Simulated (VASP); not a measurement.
VASP runs on PtAl2 (fluorite) share one base input (PBE GGA, plane waves, VASP's PBE PAW potentials (set 64)) and change the settings named in each case.

### KPOINTS
```
Automatic
0
gamma
 8 8 8
```

INCAR:
```
ALGO = Normal
EDIFF = 1E-6
ENCUT = 400
GGA = PE
ISIF = 2
ISMEAR = 1
LASPH = .True.
LCHARG = .False.
LMAXMIX = 6
LREAL = .False.
LWAVE = .False.
NELM = 100
PREC = Accurate
SIGMA = 0.1
SYSTEM = PtAl2
```

POSCAR:
```
PtAl2
1
    0.0000000000     3.0141000000     3.0141000000
    3.0141000000     0.0000000000     3.0141000000
    3.0141000000     3.0141000000     0.0000000000
Al Pt
2 1
Direct
  0.2500000000   0.2500000000   0.2500000000
  0.7500000000   0.7500000000   0.7500000000
  0.0000000000   0.0000000000   0.0000000000
```

POTCAR, in this order: Al Pt (PBE.64 set). Program: vasp_std.

| change | E(σ→0) (eV/atom) | pressure (GPa) | −TS (eV) |
|---|---|---|---|
| base run | -5.4005 | -5.00 | -0.0001 |
| SIGMA = 0.02 | -5.4007 | -5.00 | 0.0001 |
| ISMEAR = 0, SIGMA = 0.05 | -5.4007 | -5.00 | -0.0017 |
| ISMEAR = -1, SIGMA = 0.01 | -5.4008 | -5.02 | -0.0002 |
| ISMEAR = 0, SIGMA = 0.5 | ___ | ___ | ___ |
| ISMEAR = -1, SIGMA = 0.02 | -5.4007 | -5.00 | -0.0019 |
| ISMEAR = 2, SIGMA = 0.05 | -5.4007 | -5.01 | 0.0004 |
| ISMEAR = -5, SIGMA removed | -5.4060 | -4.95 | 0.0000 |
| ISMEAR = -4, SIGMA removed | -5.3573 | -4.70 | 0.0000 |

**Question.** Complete the blanks.

**Answer.** 
- ISMEAR = 0, SIGMA = 0.5, E(σ→0) (eV/atom): -5.4028
- ISMEAR = 0, SIGMA = 0.5, pressure (GPa): -4.83
- ISMEAR = 0, SIGMA = 0.5, −TS (eV): -0.1627

Unless said otherwise, spin-orbit coupling is left out, though it shifts the bands of the heavy elements here.

Left out are runs that ran out of time, are held back, or changed the cell or the kind of run, fixed moments of cells without a moment, rows past the twelfth, gaps on odd meshes, pressures of charged cells and columns that move by less than the noise.

The compound is PtAl2 in the fluorite structure. The cell was not relaxed at this level. All rows use the 8×8×8 mesh. ISMEAR = -4 is the tetrahedron method without Blöchl's corrections, which converges slowly with the mesh in metals, so its higher energy is mostly a k-mesh error. −TS is per cell of three atoms.
